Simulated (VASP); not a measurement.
Consider the following.

```
CELL_PARAMETERS angstrom
      0.00000     3.24000     3.24000
      3.24000     0.00000     3.24000
      3.24000     3.24000     0.00000
ATOMIC_POSITIONS crystal
  Sr 0.00000 0.00000 0.00000
  S  0.50000 0.50000 0.50000
```

Computed with PBEsol GGA, VASP's PBE PAW potentials (set 64) (plane waves; VASP). Numerical set-up: 400 eV cut-off, 6×6×6 Γ-centred mesh, Gaussian smearing of 0.050 eV, potentials Sr_sv S.

Energy and stress use the plane-wave basis of the starting cell.

Q: The ions, cell shape and volume are relaxed. What does this cell relax into?

A: 
```
CELL_PARAMETERS angstrom
      0.00000     2.98864     2.98864
      2.98864     0.00000     2.98864
      2.98864     2.98864     0.00000
ATOMIC_POSITIONS crystal
  Sr 0.00000 0.00000 0.00000
  S  0.50000 0.50000 0.50000
```
Space group Fm-3m (225), at a tolerance of 0.03 Å.

Q: How do energy and volume change from the first to the last step?

A: The energy (σ→0) changes by -216.4 meV/atom and the volume by -21.5 %, in 3 ionic steps.

The structure was generated: SrS was put into the rock salt type (Fm-3m), which need not be its known phase. This run relaxes it. Symmetry was kept, so distortions that lower it aren't found.
